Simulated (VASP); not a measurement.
# BiPb3N (Pm-3m) in VASP: vibrations by perturbation theory with revPBE

Aim: the vibrations by perturbation theory of BiPb3N with revPBE.

All numbers are computed with VASP 6.6.1; they aren't measurements. Logs are shortened: lines on timing, memory, paths and dates and some standing lists are left out, and cuts for length are marked.

## (1) The cell of the first run

It takes space group Pm-3m (No. 221, cubic). The conventional cell has a = 6.052 Å, b = 6.052 Å, c = 6.052 Å, α = 90.00°, β = 90.00°, γ = 90.00°. Within 4.0 Å of Pb (site symmetry 4/mmm) lie 2 Bi at 3.03 Å. Bi (site symmetry m-3m) has 6 Pb at 3.03 Å within 4.0 Å. N (site symmetry m-3m) has 12 Pb at 4.28 Å and 8 Bi at 5.24 Å within 5.6 Å.

## (2) Vibrations by perturbation theory, revPBE

Contents of INCAR:

```
  PREC = Accurate
  ENCUT = 520
  EDIFF = 1E-8
  ISMEAR = 1
  SIGMA = 0.2
  LREAL = F
  LASPH = T
  NELM = 80
  ALGO = Normal
  ISIF = 2
  LWAVE = F
  LCHARG = F
  GGA = RE
  IBRION = 8
  NSW = 1
  KPAR = 4
```

Contents of KPOINTS:

```
Automatic mesh
0
Gamma
  6 6 6
```

Contents of POSCAR:

```
BiPb3N
1.0
    6.0522790541      0.0000000000      0.0000000000
    0.0000000000      6.0522790541      0.0000000000
    0.0000000000      0.0000000000      6.0522790541
Pb Bi N
3 1 1
Direct
    0.0000000000      0.5000000000      0.5000000000
    0.5000000000      0.0000000000      0.5000000000
    0.5000000000      0.5000000000      0.0000000000
    0.5000000000      0.5000000000      0.5000000000
    0.0000000000      0.0000000000      0.0000000000
```

Potentials or basis: VASP PAW PBE potentials, release 64 (Pb_d, Bi_d, N).

Launch:

```console
cat potpaw_PBE.64/Pb_d/POTCAR potpaw_PBE.64/Bi_d/POTCAR potpaw_PBE.64/N/POTCAR > POTCAR
mpirun -np 4 vasp_std > vasp.out
```

OUTCAR:

```text
PREC = Accurate
   ENCUT = 520
   EDIFF = 1E-8
   ISMEAR = 1
   LREAL = F
   LASPH = T
   NELM = 80
   ISIF = 2
   GGA = RE
   IBRION = 8
   NSW = 1

 ion  position               nearest neighbor table
   1  0.000  0.500  0.500-   4 3.03   4 3.03
   2  0.500  0.000  0.500-   4 3.03   4 3.03
   3  0.500  0.500  0.000-   4 3.03   4 3.03
   4  0.500  0.500  0.500-   1 3.03   2 3.03   3 3.03   3 3.03   2 3.03   1 3.03
   5  0.000  0.000  0.000-

  LATTYP: Found a simple cubic cell.
 ALAT       =     6.0522790541

  Lattice vectors:

 A1 = (   6.0522790541,   0.0000000000,   0.0000000000)
 A2 = (   0.0000000000,   6.0522790541,   0.0000000000)
 A3 = (   0.0000000000,   0.0000000000,   6.0522790541)

Analysis of symmetry for initial positions (statically):
=====================================================================
 Subroutine PRICEL returns:
 Original cell was already a primitive cell.

 Routine SETGRP: Setting up the symmetry group for a
 simple cubic supercell.

 Subroutine GETGRP returns: Found 48 space group operations
 (whereof 48 operations were pure point group operations)
 out of a pool of 48 trial point group operations.

The static configuration has the point symmetry O_h .

Analysis of symmetry for dynamics (positions and initial velocities):
=====================================================================
 Subroutine PRICEL returns:
 Original cell was already a primitive cell.

[... 1006 lines left out ...]
  ---------------------------------------------------
  ---------------------------------------------------
  free energy    TOTEN  =        -0.22312050 eV

  energy without entropy =       -0.22312051

------------------------ aborting loop because EDIFF is reached ----------------------------------------

 INTERNAL STRAIN TENSOR  FOR ION    5  DIRECTION 1   (eV/Angst):
 -----------------------------------------------------------------------------
     0.01535 -0.00000  0.00000
     0.00000 -0.00542  0.00000
     0.00000  0.00000 -0.00542

 INTERNAL STRAIN TENSOR FOR ION    5 for displacements in x,y,z  (eV/Angst):
          X           Y           Z          XY          YZ          ZX
  --------------------------------------------------------------------------------
  x     0.00000     0.00000     0.00000     0.00000     0.00000     0.00000
  y     0.00000     0.00000     0.00000     0.00000     0.00000     0.00000
  z     0.00000     0.00000     0.00000     0.00000     0.00000     0.00000

 SECOND DERIVATIVES (NOT SYMMETRIZED)
 ------------------------------------
               1X          1Y          1Z          2X          2Y          2Z          3X          3Y          3Z          4X          4Y          4Z          5X          5Y          5Z
  1X    -7.025363   -0.000000   -0.000000   -0.160761   -0.000000   -0.000000   -0.160761   -0.000000    0.000000    7.106170   -0.000000   -0.000000    0.240716    0.000000   -0.000000
  1Y     0.000000    1.738758    0.000000    0.000000   -0.159279    0.000000    0.000000    0.131843    0.000000    0.000000   -0.831500    0.000000    0.000000   -0.879822    0.000000
  1Z     0.000000    0.000000    1.738758    0.000000    0.000000    0.131843    0.000000    0.000000   -0.159279    0.000000    0.000000   -0.831500    0.000000    0.000000   -0.879822
  2X    -0.159279    0.000000    0.000000    1.738758    0.000000    0.000000    0.131843    0.000000    0.000000   -0.831500    0.000000    0.000000   -0.879822    0.000000    0.000000
  2Y    -0.000000   -0.160761   -0.000000   -0.000000   -7.025363   -0.000000   -0.000000   -0.160761    0.000000   -0.000000    7.106170   -0.000000    0.000000    0.240716   -0.000000
  2Z     0.000000    0.000000    0.131843    0.000000    0.000000    1.738758    0.000000    0.000000   -0.159279    0.000000    0.000000   -0.831500    0.000000    0.000000   -0.879822
  3X    -0.159279    0.000000    0.000000    0.131843    0.000000    0.000000    1.738758    0.000000    0.000000   -0.831500    0.000000    0.000000   -0.879822    0.000000    0.000000
  3Y     0.000000    0.131843    0.000000    0.000000   -0.159279    0.000000    0.000000    1.738758    0.000000    0.000000   -0.831500    0.000000    0.000000   -0.879822    0.000000
  3Z     0.000000   -0.000000   -0.160761    0.000000   -0.000000   -0.160761    0.000000   -0.000000   -7.025363   -0.000000    0.000000    7.106170    0.000000   -0.000000    0.240716
  4X     7.128832   -0.000000   -0.000000   -0.806546    0.000000   -0.000000   -0.806546    0.000000   -0.000000   -5.726908   -0.000000    0.000000    0.211169    0.000000   -0.000000
  4Y     0.000000   -0.806546   -0.000000   -0.000000    7.128832    0.000000    0.000000   -0.806546    0.000000   -0.000000   -5.726908   -0.000000    0.000000    0.211169    0.000000
  4Z    -0.000000    0.000000   -0.806546    0.000000   -0.000000   -0.806546   -0.000000   -0.000000    7.128832   -0.000000   -0.000000   -5.726908   -0.000000   -0.000000    0.211169
  5X     0.241739    0.000000    0.000000   -0.877867    0.000000    0.000000   -0.877867   -0.000000    0.000000    0.189860   -0.000000    0.000000    1.324134   -0.000000   -0.000000
  5Y     0.000000   -0.877867    0.000000    0.000000    0.241739    0.000000   -0.000000   -0.877867    0.000000   -0.000000    0.189860    0.000000   -0.000000    1.324134   -0.000000
  5Z     0.000000    0.000000   -0.877867    0.000000    0.000000   -0.877867    0.000000    0.000000    0.241739    0.000000    0.000000    0.189860    0.000000   -0.000000    1.324134

 Eigenvectors and eigenvalues of the dynamical matrix
 ----------------------------------------------------

   1 f  =    3.990317 THz    25.071903 2PiTHz  133.102660 cm-1    16.502619 meV
             X         Y         Z           dx          dy          dz
      0.000000  3.026140  3.026140     0.733610   -0.003193   -0.000050
      3.026140  0.000000  3.026140    -0.030383    0.077094   -0.000050
      3.026140  3.026140  0.000000    -0.030383   -0.003193    0.001205
      3.026140  3.026140  3.026140    -0.670013   -0.070411   -0.001100
      0.000000  0.000000  0.000000    -0.011228   -0.001180   -0.000018
[... 105 lines left out ...]
  15 f/i=    4.965237 THz    31.197505 2PiTHz  165.622482 cm-1    20.534561 meV
             X         Y         Z           dx          dy          dz
      0.000000  3.026140  3.026140     0.046960    0.013920   -0.000000
      3.026140  0.000000  3.026140    -0.173761   -0.003762    0.000000
      3.026140  3.026140  0.000000    -0.173761    0.013920    0.000000
      3.026140  3.026140  3.026140     0.051029   -0.004088   -0.000000
      0.000000  0.000000  0.000000     0.963550   -0.077192   -0.000000

--------------------------------------------------------------------------------------------------------

 ELASTIC MODULI CONTR FROM IONIC RELAXATION (kBar)
 Direction    XX          YY          ZZ          XY          YZ          ZX
 --------------------------------------------------------------------------------
 XX           0.0000      0.0000      0.0000      0.0000      0.0000      0.0000
 YY           0.0000      0.0000      0.0000      0.0000      0.0000      0.0000
 ZZ           0.0000      0.0000      0.0000      0.0000      0.0000      0.0000
 XY           0.0000      0.0000      0.0000      0.0000      0.0000      0.0000
 YZ           0.0000      0.0000      0.0000      0.0000      0.0000      0.0000
 ZX           0.0000      0.0000      0.0000      0.0000      0.0000      0.0000
 --------------------------------------------------------------------------------
```

OSZICAR:

```text
N       E                     dE             d eps       ncg     rms          rms(c)
DAV:   1     0.700151557984E+03    0.70015E+03   -0.29553E+04  1480   0.173E+03
DAV:   2     0.674197290515E+02   -0.63273E+03   -0.62218E+03  1495   0.475E+02
DAV:   3    -0.108710875176E+02   -0.78291E+02   -0.73545E+02  1904   0.197E+02
DAV:   4    -0.176275356453E+02   -0.67564E+01   -0.65472E+01  1780   0.558E+01
[... 115 lines left out ...]
RMM:  16    -0.223120503163E+00   -0.10078E-08   -0.30476E-07  4934   0.136E-05    0.925E-07
RMM:  17    -0.223120507304E+00   -0.41407E-08    0.14472E-07  4044   0.828E-06    0.943E-07
RMM:  18    -0.223120501750E+00    0.55534E-08   -0.15789E-07  3567   0.586E-06    0.325E-07
RMM:  19    -0.223120501138E+00    0.61242E-09    0.82035E-08  2905   0.445E-06    0.491E-07
 Linear response finished
```

stdout:

```text
POSCAR found type information on POSCAR PbBiN
 POSCAR found :  3 types and       5 ions
 scaLAPACK will be used
 -----------------------------------------------------------------------------
|                                                                             |
|                                                                             |
|     You enforced a specific xc type in the INCAR file but a different       |
|     I HOPE YOU KNOW WHAT YOU ARE DOING!                                     |
|                                                                             |
 -----------------------------------------------------------------------------

 LDA part: xc-table for (Slater+PW92), standard interpolation
 POSCAR, INCAR and KPOINTS ok, starting setup
 FFT: planning ... GRIDC
 FFT: planning ... GRID_SOFT
 FFT: planning ... GRID
 WAVECAR not read
 entering main loop
 Linear response reoptimize wavefunctions to high precision
 Linear response DOF=           4
 Linear response progress:
 first order change of Fermi-energy  -0.11391E-02
 force on displaced ion       1 direction 1 :  -7.025  -0.000   0.000
 Linear response progress:
 first order change of Fermi-energy   0.12567E-02
 force on displaced ion       1 direction 2 :   0.000   1.739   0.000
 Linear response progress:
 first order change of Fermi-energy   0.15528E-03
 force on displaced ion       4 direction 1 :  -5.727  -0.000   0.000
 Linear response progress:
 first order change of Fermi-energy  -0.57148E-03
 force on displaced ion       5 direction 1 :   1.324   0.000  -0.000
 Linear response finished
```

Run time: 27 min. Hardware: 4 MPI ranks of Intel Xeon Platinum 8175M at 2.50GHz (Skylake/Cascade Lake), shared host; peak memory 1.2 GiB.

What came out:

| Quantity | Value |
| --- | --- |
| Highest phonon frequency at Γ | 133 cm⁻¹ |
| Most unstable mode | 166i cm⁻¹ |

Phonon frequencies in cm⁻¹ (negative: imaginary):
```csv
q point,frequencies
"(0.000, 0.000, 0.000)",-166 -166 -166 -46 -46 -46 -42 -42 -42 1 1 1 133 133 133
```

Caveat: some modes are imaginary; spin-orbit coupling is left out, which moves the levels of the heavy elements.
